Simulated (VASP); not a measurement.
Computed with PBEsol GGA, VASP's PBE PAW potentials (set 64) (plane waves; VASP).

The input files of a VASP run:

### INCAR
```
! general
SYSTEM  = CdI2
PREC    = Accurate
ENCUT   = 500
LREAL   = F   ! projection in real space or not
LASPH   = T

! electronic loop
EDIFF   = 1E-6   ! SCF stop (eV)
NELM    = 100
ALGO    = Normal   ! blocked Davidson
LMAXMIX = 4

! smearing
ISMEAR  = 0   ! Gaussian
SIGMA   = 0.05   ! width (eV)

! functional
GGA     = PS

! ions
IBRION  = 2
NSW     = 40
ISIF    = 3   ! ions, shape and volume
EDIFFG  = -0.02
PSTRESS = 100   ! kbar

! output
LWAVE   = F
LCHARG  = F
```

POSCAR:
```
CdI2
1
    1.9639183168    -3.4016071663    -0.0000000000
    1.9639183168     3.4016071663     0.0000000000
   -0.0000000000     0.0000000000     6.1800466534
Cd I
1 2
Direct
  0.0000000000   0.0000000000   0.0000000000
  0.3333330000   0.6666670000   0.2805219775
  0.6666670000   0.3333330000   0.7194780225
```

File KPOINTS:
```
Automatic mesh
0
Gamma
7 7 4
0 0 0
```

POTCAR, in this order: Cd I (PBE.64 set). Program: vasp_std.

What VASP printed:

### OSZICAR
```
       N       E                     dE             d eps       ncg     rms          rms(c)
DAV:   1     0.162647251017E+03    0.16265E+03   -0.11963E+04   960   0.131E+03
DAV:   2     0.207431344088E+01   -0.16057E+03   -0.15747E+03  1156   0.290E+02
DAV:   3    -0.600406265317E+01   -0.80784E+01   -0.79217E+01  1108   0.656E+01
DAV:   4    -0.611028723322E+01   -0.10622E+00   -0.10621E+00  1376   0.715E+00
DAV:   5    -0.611148903275E+01   -0.12018E-02   -0.12018E-02  1191   0.592E-01    0.108E+01
DAV:   6    -0.585825145485E+01    0.25324E+00   -0.67315E-01  1057   0.109E+01    0.801E+00
DAV:   7    -0.584502129492E+01    0.13230E-01   -0.29730E-01  1101   0.399E+00    0.159E+00
DAV:   8    -0.584006144176E+01    0.49599E-02   -0.50045E-02  1021   0.291E+00    0.569E-01
DAV:   9    -0.583987292155E+01    0.18852E-03   -0.38199E-03  1067   0.635E-01    0.207E-01
DAV:  10    -0.583989231196E+01   -0.19390E-04   -0.17630E-04  1174   0.126E-01    0.505E-02
DAV:  11    -0.583989415217E+01   -0.18402E-05   -0.49599E-06  1183   0.176E-02    0.197E-02
DAV:  12    -0.583989558574E+01   -0.14336E-05   -0.15223E-06   832   0.112E-02    0.328E-03
DAV:  13    -0.583989534868E+01    0.23705E-06   -0.29639E-07   538   0.474E-03
   1 F= -.68619997E+00 E0= -.68619997E+00  d E =-.686200E+00
```

File OUTCAR:
```
------------------------ aborting loop because EDIFF is reached ----------------------------------------
  FORCE on cell =-STRESS in cart. coord.  units (eV):
  Direction    XX          YY          ZZ          XY          YZ          ZX
  --------------------------------------------------------------------------------------
  Total        5.1282287      5.1282313      5.1653288      0.0000000      0.0000000      0.0000000
  in kB       99.5058558     99.5059061    100.2257299      0.0000000      0.0000000      0.0000000
  external PRESSURE =      -0.2541694 kB  Pullay stress =     100.0000000 kB
  volume of cell :       82.57
      direct lattice vectors                 reciprocal lattice vectors
     1.963918317 -3.401607166  0.000000000     0.254593073 -0.146989342  0.000000000
     1.963918317  3.401607166  0.000000000     0.254593073  0.146989342  0.000000000
     0.000000000  0.000000000  6.180046653     0.000000000  0.000000000  0.161811076
  FREE ENERGIE OF THE ION-ELECTRON SYSTEM (eV)
  ---------------------------------------------------
  free  energy   TOTEN  =        -5.8398953487 eV

  energy  without entropy=       -5.8398953487  energy(sigma->0) =       -5.83989535
  enthalpy is  TOTEN    =        -0.6861999657 eV   P V=        5.1536953830

 reached required accuracy - stopping structural energy minimisation
```
(Selected blocks of OUTCAR.)

OUTCAR:
```
 val. band max:        4.9879938737   @ k =   0.1429   0.0000   0.0000

 cond. band min:       6.7735177881   @ k =   0.2857   0.2857   0.0000


 Fermi energy:         5.2690303126

 k-point     1 :       0.0000    0.0000    0.0000
  band No.  band energies     occupation
      1      -8.7545      2.00000
      2      -7.2935      2.00000
      3      -3.3311      2.00000
      4      -3.3311      2.00000
      5      -3.2593      2.00000
      6      -3.0442      2.00000
      7      -3.0442      2.00000
      8      -0.6226      2.00000
      9       4.4024      2.00000
     10       4.4025      2.00000
     11       4.5037      2.00000
     12       4.5037      2.00000
     13       4.7668      2.00000
     14       7.7173      0.00000
     15       9.0609      0.00000
     16      11.3396      0.00000
     17      11.3396      0.00000

 k-point     2 :       0.1429    0.0000    0.0000
  band No.  band energies     occupation
      1      -8.5900      2.00000
      2      -7.2711      2.00000
      3      -3.3058      2.00000
      4      -3.2749      2.00000
      5      -3.2012      2.00000
      6      -3.0522      2.00000
      7      -3.0392      2.00000
      8      -0.4473      2.00000
      9       2.8996      2.00000
     10       3.6794      2.00000
     11       3.7476      2.00000
     12       4.8215      2.00000
     13       4.9880      2.00000
     14       8.6148      0.00000
     15       9.8070      0.00000
     16      10.6014      0.00000
     17      11.5307      0.00000

 k-point     3 :       0.2857    0.0000    0.0000
  band No.  band energies     occupation
      1      -8.1550      2.00000
      2      -7.2406      2.00000
      3      -3.2762      2.00000
      4      -3.2172      2.00000
      5      -3.1031      2.00000
      6      -2.9954      2.00000
      7      -2.9797      2.00000
      8       0.0382      2.00000
      9       1.2750      2.00000
     10       2.2413      2.00000
     11       3.0272      2.00000
...
```

Without a dispersion term in the relaxation, distances and binding between the weakly bound layers, chains or molecules are unreliable, and so is what depends on them. Unless said otherwise, spin-orbit coupling is left out, though it shifts the bands of the heavy elements here.

The compound is CdI2 in the 1T layered structure. It was relaxed first under an external pressure of 10 GPa.
